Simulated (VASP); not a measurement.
All values below come from PBEsol GGA, VASP's PBE PAW potentials (set 64) (plane waves; VASP 6.6.1).

VASP ran on this input.

### KPOINTS
```
Regular mesh
0
Gamma
 14 14 14
0 0 0
```

**POSCAR**
```
Mg2Ge
1
    0.0000000000     3.1778672954     3.1778672954
    3.1778672954     0.0000000000     3.1778672954
    3.1778672954     3.1778672954     0.0000000000
Mg Ge
2 1
Direct
  0.2500000000   0.2500000000   0.2500000000
  0.7500000000   0.7500000000   0.7500000000
  0.0000000000   0.0000000000   0.0000000000
```

### INCAR
```
SYSTEM=Mg2Ge
PREC=Accurate; ENCUT=400; LREAL=.FALSE.
LASPH=.TRUE.; NBANDS=39
EDIFF=1E-7; NELM=100; ALGO=Normal
LMAXMIX=4
ISMEAR=0; SIGMA=0.01
GGA=PS
LWAVE=.FALSE.; LCHARG=.FALSE.; NEDOS=1001
LOPTICS=.TRUE.; CSHIFT=0.1
```

POTCAR, in this order: Mg Ge_d (PBE.64 set). Program: vasp_std.

The resulting files:

OSZICAR:
```
       N       E                     dE             d eps       ncg     rms          rms(c)
DAV:   1     0.132831789707E+03    0.13283E+03   -0.51614E+03 11609   0.666E+02
DAV:   2     0.933122289686E+01   -0.12350E+03   -0.11261E+03  8873   0.330E+02
DAV:   3    -0.921093929604E+01   -0.18542E+02   -0.18355E+02  9438   0.458E+01
DAV:   4    -0.976506311238E+01   -0.55412E+00   -0.55385E+00  9662   0.832E+00
DAV:   5    -0.977179287895E+01   -0.67298E-02   -0.67296E-02  9200   0.104E+00    0.332E+00
DAV:   6    -0.934229412342E+01    0.42950E+00   -0.15943E-01 12220   0.127E+00    0.173E+00
DAV:   7    -0.924730967875E+01    0.94984E-01   -0.92560E-02  9242   0.130E+00    0.477E-01
DAV:   8    -0.924612053209E+01    0.11891E-02   -0.11082E-02 12030   0.629E-01    0.156E-01
DAV:   9    -0.924596116183E+01    0.15937E-03   -0.28047E-04  9684   0.102E-01    0.357E-02
DAV:  10    -0.924594530265E+01    0.15859E-04   -0.36174E-05 11977   0.550E-02    0.107E-02
DAV:  11    -0.924594791059E+01   -0.26079E-05   -0.20181E-06  9280   0.608E-03    0.234E-03
DAV:  12    -0.924594809344E+01   -0.18284E-06   -0.11424E-07  9784   0.117E-03    0.114E-03
DAV:  13    -0.924594799198E+01    0.10145E-06   -0.28128E-08  6524   0.534E-04    0.153E-04
DAV:  14    -0.924594797865E+01    0.13334E-07   -0.18531E-09  5743   0.160E-04
   1 F= -.92459480E+01 E0= -.92459480E+01  d E =-.240022E-11
 imaginary and real dielectric function
```

File OUTCAR:
```
------------------------ aborting loop because EDIFF is reached ----------------------------------------
  FORCE on cell =-STRESS in cart. coord.  units (eV):
  Direction    XX          YY          ZZ          XY          YZ          ZX
  --------------------------------------------------------------------------------------
  Total        0.0053275      0.0053275      0.0053275     -0.0000000     -0.0000000      0.0000000
  in kB        0.1329822      0.1329822      0.1329822     -0.0000000     -0.0000000      0.0000000
  external PRESSURE =       0.1329822 kB  Pullay stress =       0.0000000 kB
  volume of cell :       64.19
      direct lattice vectors                 reciprocal lattice vectors
     0.000000000  3.177867295  3.177867295    -0.157338225  0.157338225  0.157338225
     3.177867295  0.000000000  3.177867295     0.157338225 -0.157338225  0.157338225
     3.177867295  3.177867295  0.000000000     0.157338225  0.157338225 -0.157338225
  FREE ENERGIE OF THE ION-ELECTRON SYSTEM (eV)
  ---------------------------------------------------
  free  energy   TOTEN  =        -9.2459479786 eV

  energy  without entropy=       -9.2459479786  energy(sigma->0) =       -9.24594798

 plasma frequency squared (from intraband transitions) (eV^2)
  --------------------------------------------------------------------------------------
       0.000      -0.000       0.000
      -0.000       0.000      -0.000
       0.000      -0.000       0.000

 plasma frequency squared (from interband transitions, int dw w eps(2)(w)) (eV^2)
  --------------------------------------------------------------------------------------
     187.871       0.000      -0.000      -0.000       0.000      -0.000
      -0.000       0.000     187.871       0.000       0.000       0.000
       0.000       0.000       0.000      -0.000     187.871       0.000
```
(Selected blocks of OUTCAR.)

The compound is Mg2Ge in the antifluorite structure. It was relaxed first.
